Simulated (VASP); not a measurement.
Computed with PBEsol GGA, VASP's PBE PAW potentials (set 64) (plane waves; VASP 6.6.1).

Input for VASP

**POSCAR**
```
SnSe2
1
    3.8124630000     0.0000000000     0.0000000000
   -1.9062310000     3.3016900000     0.0000000000
    0.0000000000     0.0000000000     8.1092110000
Sn Se
1 2
Direct
  0.0221390000   0.0205270000   0.5047190000
  0.3256210000   0.6468950000   0.6917090000
  0.6522400000   0.3325780000   0.3082910000
```

**INCAR**
```
SYSTEM = SnSe2
ISMEAR = 0   ! Gaussian
GGA = PS   ! PBEsol
LREAL = .False.   ! projection in real space or not
ISIF = 2
LASPH = .True.   ! aspherical one-centre terms
ALGO = Normal   ! blocked Davidson
LWAVE = .False.
PREC = Accurate
LMAXMIX = 4
LCHARG = .False.
NELM = 100
EDIFF = 1E-6   ! SCF stop (eV)
SIGMA = 0.272   ! width (eV)
ENCUT = 300
```

### KPOINTS
```
Automatic mesh
0
Gamma
5 5 1
0 0 0
```

POTCAR, in this order: Sn_d Se (PBE.64 set). Program: vasp_std.

What VASP printed:

**OUTCAR**
```
 ion  position               nearest neighbor table
   1  0.022  0.021  0.505-   2 2.56   3 2.62   2 2.70   2 2.76   3 2.76   3 2.78
   2  0.326  0.647  0.692-   1 2.56   1 2.70   1 2.76
   3  0.652  0.333  0.308-   1 2.62   1 2.76   1 2.78
  LATTYP: Found a hexagonal cell.
 ALAT       =     3.8124630000
 C/A-ratio  =     2.1270268066
 Subroutine PRICEL returns:
 Original cell was already a primitive cell.
 Subroutine GETGRP returns: Found  1 space group operations
The static configuration has the point symmetry C_1 .
The dynamic configuration has the point symmetry C_1 .
 Subroutine INISYM returns: Found  1 space group operations
 Subroutine IBZKPT returns following result:
 Found     13 irreducible k-points:

 Following reciprocal coordinates:
            Coordinates               Weight
  0.000000  0.000000  0.000000      1.000000
  0.200000  0.000000  0.000000      2.000000
  0.000000  0.200000  0.000000      2.000000
 -0.200000  0.200000  0.000000      2.000000
  0.400000  0.000000  0.000000      2.000000
  0.000000  0.400000  0.000000      2.000000
 -0.400000  0.400000  0.000000      2.000000
  0.200000  0.200000  0.000000      2.000000
 -0.200000  0.400000  0.000000      2.000000
 -0.400000  0.200000  0.000000      2.000000
  0.400000  0.200000  0.000000      2.000000
 -0.200000 -0.400000  0.000000      2.000000
  0.400000  0.400000  0.000000      2.000000
   k-points           NKPTS =     13   k-points in BZ     NKDIM =     13   number of bands    NBANDS=     17
   number of dos      NEDOS =    301   number of ions     NIONS =      3
   total plane-waves  NPLWV =  27648
   dimension x,y,z NGX =    24 NGY =   24 NGZ =   48
   dimension x,y,z NGXF=    48 NGYF=   48 NGZF=   96
   ions per type =               1   2
   PREC   = accura    normal or accurate (medium, high low for compatibility)
   ISTART =      0    job   : 0-new  1-cont  2-samecut
   ICHARG =      2    charge: 1-file 2-atom 10-const
...
```

### OSZICAR
```
       N       E                     dE             d eps       ncg     rms          rms(c)
DAV:   1     0.160541143177E+03    0.16054E+03   -0.96615E+03   442   0.112E+03
DAV:   2     0.168400813379E+01   -0.15886E+03   -0.15703E+03   528   0.282E+02
DAV:   3    -0.128039130058E+02   -0.14488E+02   -0.14317E+02   589   0.100E+02
DAV:   4    -0.131012202091E+02   -0.29731E+00   -0.29722E+00   578   0.163E+01
DAV:   5    -0.131078211110E+02   -0.66009E-02   -0.66004E-02   674   0.219E+00    0.511E+00
DAV:   6    -0.128284395244E+02    0.27938E+00   -0.59555E-01   689   0.901E+00    0.324E+00
DAV:   7    -0.127918900956E+02    0.36549E-01   -0.18999E-01   545   0.327E+00    0.802E-01
DAV:   8    -0.127895240742E+02    0.23660E-02   -0.16673E-02   594   0.140E+00    0.257E-01
DAV:   9    -0.127898894764E+02   -0.36540E-03   -0.13395E-03   491   0.276E-01    0.744E-02
DAV:  10    -0.127899965912E+02   -0.10711E-03   -0.14377E-04   651   0.982E-02    0.311E-02
DAV:  11    -0.127900834410E+02   -0.86850E-04   -0.10679E-04   464   0.558E-02    0.949E-03
DAV:  12    -0.127900903845E+02   -0.69435E-05   -0.99617E-06   660   0.196E-02    0.883E-03
DAV:  13    -0.127900957286E+02   -0.53441E-05   -0.61576E-06   393   0.132E-02    0.295E-03
DAV:  14    -0.127900964470E+02   -0.71844E-06   -0.69703E-07   534   0.557E-03
   1 F= -.12790096E+02 E0= -.12788813E+02  d E =-.256782E-02
```

### OUTCAR
```
------------------------ aborting loop because EDIFF is reached ----------------------------------------
  FORCE on cell =-STRESS in cart. coord.  units (eV):
  Direction    XX          YY          ZZ          XY          YZ          ZX
  --------------------------------------------------------------------------------------
  Total        0.3885545      0.7782031      1.1157777      0.0730080      0.5464588     -0.4608068
  in kB        6.0987670     12.2147050     17.5132889      1.1459368      8.5772383     -7.2328416
  external PRESSURE =      11.9422536 kB  Pullay stress =       0.0000000 kB
  volume of cell :      102.08
      direct lattice vectors                 reciprocal lattice vectors
     3.812463000  0.000000000  0.000000000     0.262297628  0.151437557  0.000000000
    -1.906231000  3.301690000  0.000000000     0.000000000  0.302875194  0.000000000
     0.000000000  0.000000000  8.109211000     0.000000000  0.000000000  0.123316559
 POSITION                                       TOTAL-FORCE (eV/Angst)
 -----------------------------------------------------------------------------------
      0.04527      0.06777      4.09287        -0.384300     -0.736604     -0.670065
      0.00829      2.13585      5.60921         0.042867      0.558109      0.729510
      1.85267      1.09807      2.50000         0.341433      0.178495     -0.059446
 -----------------------------------------------------------------------------------
    total drift:                                0.001060     -0.000158      0.000069
  FREE ENERGIE OF THE ION-ELECTRON SYSTEM (eV)
  ---------------------------------------------------
  free  energy   TOTEN  =       -12.7900964470 eV

  energy  without entropy=      -12.7875286284  energy(sigma->0) =      -12.78881254
```
(Selected blocks of OUTCAR.)

At this cut-off the stress carries a Pulay error, which pulls relaxed volumes low. The cell holds only 5 Å of vacuum, which is thin for an isolated sheet, so periodic images may still interact. Values per volume refer to the whole cell, vacuum included.

The cell is a single SnSe2 sheet from a generated structure, with the atoms displaced from their ideal sites and not relaxed.
